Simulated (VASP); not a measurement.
The system is GaF.

```
CELL_PARAMETERS angstrom
0.00000 2.57696 2.57696
2.57696 0.00000 2.57696
2.57696 2.57696 0.00000
ATOMIC_POSITIONS crystal
Ga 0.25000 0.25000 0.25000
F 0.00000 0.00000 0.00000
```

The cell was built by a generator and needn't be a form met in nature.

```yaml
Program: VASP 6.6.1
Task: relaxation of cell and atoms
Functional: revPBE
Dispersion: D3
Potentials_or_basis: VASP PAW PBE potentials, release 64 (Ga_d, F)
Cutoff: 600 eV
k_mesh: 9 × 9 × 9
Occupations: fermi-dirac, width 0.05 eV
Spin: no spin polarisation
```

At the start: pressure 15.4 GPa; volume 17.11 Å³/atom.

Task: Where does the relaxation end?

Result: Over 11 steps the energy falls by 377.5 meV/atom and the volume is 25.09 Å³/atom (+46.6 %); space group F-43m (No. 216, to 0.05 Å).

Step by step:
```csv
step,energy change (eV),largest force (eV/Å),pressure (GPa),volume (Å³)
1,0.0000,0.0000,15.42,34.23
2,-0.5595,0.0000,4.52,43.05
3,-0.7094,0.0000,5.50,47.19
4,-0.6818,0.0000,-3.24,56.25
5,-0.7420,0.0000,-1.68,52.38
6,-0.7545,0.0000,0.44,49.79
7,-0.7550,0.0000,-0.10,50.30
8,-0.7551,0.0000,0.03,50.17
9,-0.7551,0.0000,-0.06,50.18
10,-0.7551,0.0000,0.04,50.17
11,-0.7551,0.0000,-0.01,50.18
```

Final structure:
```
CELL_PARAMETERS angstrom
0.00000 2.92744 2.92744
2.92744 0.00000 2.92744
2.92744 2.92744 0.00000
ATOMIC_POSITIONS crystal
Ga 0.25000 0.25000 0.25000
F 0.00000 0.00000 0.00000
```

Caveat: the volume moved by over 15 % at a fixed basis, so the end points are rough; the PAW data sets were made with another functional, which shifts forces and pressure a little.

Cost: the revPBE+D3 cell relaxation behind this (2 atoms in its input) took 2.9 min (wall time) on one MPI rank of AMD EPYC 7R13 (Zen 3). Launch command: `mpirun -np 1 vasp_std > vasp.out`. The host was shared with other jobs.
